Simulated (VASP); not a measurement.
A convergence study with VASP on MoSi2 (space group no. 139 when undisturbed): a few settings are varied, all else stays as given below, so the limit is that of these other settings. One atom is moved off its site, so that forces are finite.

```
CELL_PARAMETERS angstrom
     -1.59698     1.59698     3.90537
      1.59698    -1.59698     3.90537
      1.59698     1.59698    -3.90537
ATOMIC_POSITIONS crystal
  Si 0.67140 0.67140 0.00000
  Si 0.33500 0.33500 0.00000
  Mo 0.00000 0.00000 0.00000
```

Calculation: PBE GGA, VASP's PBE PAW potentials (set 64) (plane waves; VASP). The last row used: 300 eV cut-off, 14×14×14 Γ-centred mesh, Gaussian smearing of 0.10 eV, potentials Si Mo_sv.

| setting | E (eV/atom) | pressure (GPa) | largest force (eV/Å) | irreducible k-points |
|---|---|---|---|---|
| NBANDS = 11 | (withheld) | (withheld) | (withheld) | 244 |
| NBANDS = 12 | -7.7376 | 4.41 | 0.624 | 244 |
| NBANDS = 13 | -7.7376 | 4.42 | 0.624 | 244 |
| NBANDS = 14 | -7.7376 | 4.42 | 0.624 | 244 |
| NBANDS = 15 | -7.7376 | 4.43 | 0.624 | 244 |
| NBANDS = 17 | -7.7376 | 4.43 | 0.624 | 244 |
| NBANDS = 21 | -7.7376 | 4.42 | 0.624 | 244 |
| NBANDS = 27 | -7.7376 | 4.39 | 0.624 | 244 |
| NBANDS = 43 | -7.7376 | 4.41 | 0.624 | 244 |

Question: Some entries are withheld; supply them.

Answer: 
- NBANDS = 11, E (eV/atom): -7.7320
- NBANDS = 11, pressure (GPa): 4.49
- NBANDS = 11, largest force (eV/Å): 0.720

VASP warned of too few bands at NBANDS = 11; NBANDS = 12.

Left out are rungs that failed or repeat a setting and relaxations that didn't move; long series are thinned to 24 rows.

The structure is a typed MoSi2 crystal (space group no. 139). The cell was not relaxed at this level, it is distorted from the ideal structure.
